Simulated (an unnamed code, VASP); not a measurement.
## HfO2 in two plane-wave programs

Wanted: the spread between two codes on one cell, functional and k mesh. The cell is generated by rule, not measured, and may not be a known phase. The cell is taken from a series of runs on this material, whose earlier steps may have relaxed, scaled, displaced or heated it; both programs get it as it stands.

Calculated with the unnamed code; plane waves, with VASP 6.6.1 beside it; LDA.

The structure was built from a prototype and need not be the compound's stable phase.

## (1) Starting point

The structure is trigonal, space group P-3m1 (No. 164). The conventional cell has a = 3.177 Å, b = 3.177 Å, c = 4.558 Å, α = 90.00°, β = 90.00°, γ = 120.00°. Nearest to Hf lie 6 O at 2.06 Å. O has 3 Hf at 2.06 Å nearest. Farther neighbours and most contacts between anions are not listed.

## (2) the unnamed code: zone-centre phonons, LDA

Unnamed-code runs on norm-conserving files, of PseudoDojo where its log says so.

Second derivatives magnify differences that forces hide, and they need a tight electronic threshold.

input.yaml reads:

```yaml
crystal:
  lattice:
    - [3.1770080182, 0.0, 0.0]
    - [-1.5885040093, 2.7513696516, 0.0]
    - [0.0, 0.0, 4.5581938128]
  atoms:
    - { symbol: Hf, position: [0.0, 0.0, 0.0] }
    - { symbol: O, position: [0.3333333333, 0.6666666667, 0.2071071478] }
    - { symbol: O, position: [0.6666666667, 0.3333333333, 0.7928928522] }
kpoints:
  mp_grid: { grid: [9, 9, 4] }
hamiltonian:
  xc: lda
  pseudopotentials: { kind: nc, accuracy: standard }
scf:
  occupations: { method: fixed }
output:
  eigenvalues: true
basis:
  ecutwfc: 979.61
phonons:
  method: dfpt
  dielectric: true
  rigid_motions: translations
```

On the command line:

```sh
$ dft run input.yaml --threads 8 --pin off --max-ram 16384MiB --backend cpu --events-out ev --progress --plain --runs-dir out
```

The program printed:

```text
Warning: basis.ecutwfc = 979.61 eV is below the records' recommended 1142.878222 eV, and the density's cutoff is lower with it unless basis.ecutrho_ratio is high enough to keep the records' density cutoff: compare with a run at a higher cutoff
Engine: dft, aarch64-unknown-linux-gnu
Pseudopotentials: kind: nc
Pseudopotential: Hf, nc, valence charge 12, recommended cutoff 789.130201 eV (normal), Hf.nc.paw (PseudoDojo's, or run here from an input of PseudoDojo's; its table is named by hamiltonian.pseudopotentials.accuracy)
Pseudopotential: O, nc, valence charge 6, recommended cutoff 1142.878222 eV (normal), O.nc.paw (PseudoDojo's, or run here from an input of PseudoDojo's; its table is named by hamiltonian.pseudopotentials.accuracy)
Functional definition: SPW92
  exchange = slater_x
  correlation = pw_c
Crystal: 3 atoms, lattice volume = 39.844 Å³
Basis set: ecut = 979.61 eV, 2753 PW (Γ), exchange–correlation on 72×72×96 points (8 copies of the dense FFT grid, shifted against one another)
Bands: 16, of which v1, the nominal top of the filled ones, is band 12 counted from 1 (11 counted from 0)
Symmetry: 12 space group operations
k-points: 95 of 324 (irreducible under 2 space group operations, time reversal used)
Non-local potential: Hf, projectors of the file, l = 0: 2, l = 1: 2, l = 2: 2, l = 3: 2
Non-local potential: O, projectors of the file, l = 0: 2, l = 1: 2, l = 2: 1
Initial density: superposition of atomic densities (chi_scale 0.1, normalization cell, long waves kept (reshape's long-wave potential 0.02 eV rms))
Initial wavefunctions: pseudopotential atomic-orbital guess
Functional: x = slater, c = lda
SCF iter   1: F=—  HF=-2441.095718 eV  |F-HF|=—  |Δ(HF+E_count)|=         —  Δρ=6.09e-2  dr2=1.94e0  ethr=3.10e-3  ⟨swp⟩=6.2  Hψ=7880  notcnv=0  defer=182
preconditioner: auto → none  [insulator: Δε(μ)=4.939 eV  Ē_g=12.530 eV  n_scr=8 (ndim 8)  ℏωp=23.5 eV  f_vac=0.000  ε∞_Penn≈4.5]
SCF iter   2: F=—  HF=-2440.339541 eV  |F-HF|=—  |Δ(HF+E_count)|=   7.56e-1  Δρ=2.65e-2  dr2=1.16e-1  ethr=3.10e-3  ⟨swp⟩=3.6  Hψ=3792  notcnv=0  defer=173
SCF iter   3: F=—  HF=-2440.318760 eV  |F-HF|=—  |Δ(HF+E_count)|=   2.08e-2  Δρ=9.27e-3  dr2=3.36e-2  ethr=4.84e-4  ⟨swp⟩=2.9  Hψ=2730  notcnv=0  defer=188
SCF iter   4: F=—  HF=-2440.315355 eV  |F-HF|=—  |Δ(HF+E_count)|=   3.40e-3  Δρ=7.49e-3  dr2=1.35e-2  ethr=1.40e-4  ⟨swp⟩=2.9  Hψ=2981  notcnv=0  defer=188
SCF iter   5: F=—  HF=-2440.312223 eV  |F-HF|=—  |Δ(HF+E_count)|=   3.13e-3  Δρ=1.00e-3  dr2=2.00e-4  ethr=5.63e-5  ⟨swp⟩=2.5  Hψ=2529  notcnv=0  defer=181
SCF iter   6: F=—  HF=-2440.312168 eV  |F-HF|=—  |Δ(HF+E_count)|=   5.50e-5  Δρ=1.73e-4  dr2=4.97e-6  ethr=8.31e-7  ⟨swp⟩=3.1  Hψ=2798  notcnv=0  defer=165
SCF iter   7: F=—  HF=-2440.312167 eV  |F-HF|=—  |Δ(HF+E_count)|=   5.25e-7  Δρ=3.09e-5  dr2=1.00e-7  ethr=2.07e-8  ⟨swp⟩=2.6  Hψ=2772  notcnv=0  defer=135
SCF iter   8: F=—  HF=-2440.312169 eV  |F-HF|=—  |Δ(HF+E_count)|=   2.39e-6  Δρ=5.34e-6  dr2=7.94e-9  ethr=4.17e-10  ⟨swp⟩=2.8  Hψ=2942  notcnv=0  defer=112
SCF iter   9: F=—  HF=-2440.312169 eV  |F-HF|=—  |Δ(HF+E_count)|=   1.93e-9  Δρ=1.38e-6  dr2=4.74e-10  ethr=3.31e-11  ⟨swp⟩=2.6  Hψ=2519  notcnv=0  defer=111
SCF iter  10: F=-2440.312169 eV  HF=-2440.312169 eV  |F-HF|=3.18e-12  |Δ(HF+E_count)|=  1.36e-10  Δρ=1.89e-7  dr2=5.49e-12  ethr=1.00e-12  ⟨swp⟩=13.2  Hψ=12182  notcnv=0
SCF 1 converged in 10 iterations: F = -2440.312169 eV  dr2 = 5.49e-12
NSCF: frozen V_eff on 4 k-points
DFPT response loops at Γ: preconditioner auto → none (the input reference at scf.mixing.eps_inf says where Resta's filter doesn't serve); β = 0.50; Broyden in place of MSR1
── the response to a field inside a basis, on 10×10×4 k-points: an SCF that follows is theirs, and a resumed run solves both again ──
Bands: 13, of which v1, the nominal top of the filled ones, is band 12 counted from 1 (11 counted from 0)
k-points: 110 of 400 (irreducible under 4 space group operations)
Initial density: handed on by an earlier stage of this run
Initial wavefunctions: pseudopotential atomic-orbital guess (no wavefunctions were taken with the density)
Eigensolver: Dense (110 Hₖ)
SCF iter   1: F=—  HF=-2440.315120 eV  |F-HF|=—  |Δ(HF+E_count)|=         —  Δρ=7.39e-4  dr2=1.87e-5  ethr=1.00e-1
preconditioner: auto → none  [insulator: Δε(μ)=4.729 eV  Ē_g=10.719 eV  n_scr=8 (ndim 8)  ℏωp=23.5 eV  f_vac=0.098  ε∞_Penn≈5.8]
SCF iter   2: F=—  HF=-2440.315123 eV  |F-HF|=—  |Δ(HF+E_count)|=   3.57e-6  Δρ=3.80e-4  dr2=6.40e-6  ethr=7.78e-8
SCF iter   3: F=—  HF=-2440.315124 eV  |F-HF|=—  |Δ(HF+E_count)|=   9.96e-7  Δρ=1.82e-4  dr2=2.18e-6  ethr=2.67e-8
SCF iter   4: F=-2440.315124 eV  HF=-2440.315124 eV  |F-HF|=4.68e-10  |Δ(HF+E_count)|=   2.65e-8  Δρ=1.19e-5  dr2=7.03e-9  ethr=9.08e-9
SCF 1 converged in 4 iterations: F = -2440.315124 eV  dr2 = 7.03e-9
DFPT response loops at Γ: mixed as the last ones told, above
SCF converged after 10 iterations
Free energy (F): -2440.312169 eV
Harris-Foulkes:  -2440.312169 eV  (|F-HF|=3.18e-12)
Internal energy: -2440.312169 eV  (E = F + TS)
E sigma→0 (E₀):  -2440.312169 eV
Fermi energy:    7.385242 eV
--- Per-component energies (eV) ---
  E_band       = -202.785484
  E_kinetic    = 1000.357994
  E_local      = -1840.030678  (includes V_loc(G=0)·N_el)
  E_nonlocal   = -76.551126
  E_hartree    = 609.299086
  E_xc         = -611.392240
  E_vxc        = -505.159866  (∫ρ·V_xc dr)
  E_ewald      = -1521.995204
  E_smearing   = -0.000000  (= −TS)
  E_closure    = 0.000000  (closes the sum)
  Σ components = -2440.312169   (vs F -2440.312169, Δ=0.00e0)
--- Band table (eV; the first three rows and the last of 95) ---
  k-point 0: bands = [... 8 lower, 3.3816, 7.1042, 7.1042, 7.2532, 12.6595, 12.6595, 12.7967, 15.6566]
  k-point 1: bands = [... 8 lower, 3.7264, 6.6388, 7.0636, 7.0636, 12.6065, 12.6065, 13.2948, 15.8442]
  k-point 2: bands = [... 8 lower, 4.3521, 5.8303, 7.0234, 7.0234, 12.5542, 12.5542, 13.8656, 16.1396]
  k-point 94: bands = [... 8 lower, 4.7804, 5.7310, 6.2788, 7.2089, 13.2727, 13.3954, 14.4038, 16.3957]
--- Phonons (Γ-DFPT): 4 representative perturbations + reference, on 95 of 324 k-points (Σ response iterations 12) ---
  k mesh reduced under 2 symmetry operations, with k and −k counted as one. Each operation leaves every solved perturbation unchanged. A smaller set is not considered because the run solves the response to a homogeneous field
  ASR residual: 2.546e-4 → 0.000e0 eV/Å²; symmetrization residual: 1.777e-6 eV/Å²
  ASR residual per site (eV/Å²): 1.09e-4 2.55e-4 2.55e-4
  Γ frequencies (cm⁻¹): 0.00 0.00 0.00 303.07 303.07 444.17 551.02 551.02 573.40
  ε∞ (high-frequency dielectric tensor):
        4.736382    -0.000000     0.000000
       -0.000000     4.736382    -0.000000
        0.000000    -0.000000     2.695968
  ε⁰ (static dielectric tensor: ions relaxed, cell fixed):
       23.210369    -0.000000    -0.000000
       -0.000000    23.210369     0.000000
       -0.000000     0.000000     4.133421
  ε⁰ − ε∞ (ionic part):
       18.473987    -0.000000    -0.000000
       -0.000000    18.473987     0.000000
       -0.000000     0.000000     1.437453
  softest optical mode at Γ: 303.07 cm⁻¹; the repairs (sum rule, projections) moved no ω² at Γ by more than (2.14 cm⁻¹)²
  Born effective charges Z* (e; rows j = field, columns β = displacement):
    site 0:
         6.10578   -0.00000   -0.00000
        -0.00000    6.10578    0.00000
        -0.00000    0.00000    2.49614
    site 1:
        -3.05289    0.00000    0.00000
         0.00000   -3.05289   -0.00000
         0.00000   -0.00000   -1.24807
    site 2:
        -3.05289    0.00000    0.00000
         0.00000   -3.05289   -0.00000
         0.00000   -0.00000   -1.24807
  Z* charge neutrality: 1.382e-3 e pre-enforcement
  solved inside a basis spanned on kpoints, on 10×10×4 k-points, its susceptibility summed on 12×12×6: ε∞ is read to err by 1.2e-2, Z* by 2.1e-2 e (field_mesh: kpoints solves on kpoints); Z* is corrected for what the basis lacks
  optical modes at Γ without the LO–TO term, one row a degenerate level:
      ω (cm⁻¹)  modes    IR ((D/Å)²/amu)
        303.07      2            63.3967
        444.17      1             5.2977
        551.02      2             0.0000
        573.40      1             0.0000
  optical modes at Γ + LO–TO along q̂ = [1.0000, 0.0000, 0.0000]:
      ω (cm⁻¹)  modes    IR ((D/Å)²/amu)
        303.07      1            31.6984
        444.17      1             5.2977
[...]
optical modes at Γ + LO–TO along q̂ = [0.0000, 1.0000, 0.0000]:
      ω (cm⁻¹)  modes    IR ((D/Å)²/amu)
[...]
444.17      1             5.2977
        551.02      2             0.0000
        573.40      1             0.0000
        670.90      1            31.6984
  optical modes at Γ + LO–TO along q̂ = [0.0000, 0.0000, 1.0000]:
      ω (cm⁻¹)  modes    IR ((D/Å)²/amu)
        303.07      2            63.3967
        549.98      1             5.2977
        551.02      2             0.0000
        573.40      1             0.0000
```

It took 28 s on 8 threads of Arm Neoverse V1, shared host; peak memory 1.1 GiB.

(Continued in part 2 of 3.)

[Lines on the potential files, build, host, timing and source positions are cut from VASP's logs without a mark.]

[Logs are printed without paths, hosts, clocks, repeated set-up lines and the standing remarks that a program may print on its own settings, such as how far it seeks lower states.]

[Hosts, paths, dates, database ids (printed as entryN), source tags and the programs' standing remarks are cut or masked in the printed files.]

[VASP runs that did not converge can be left out without a line of their own.]
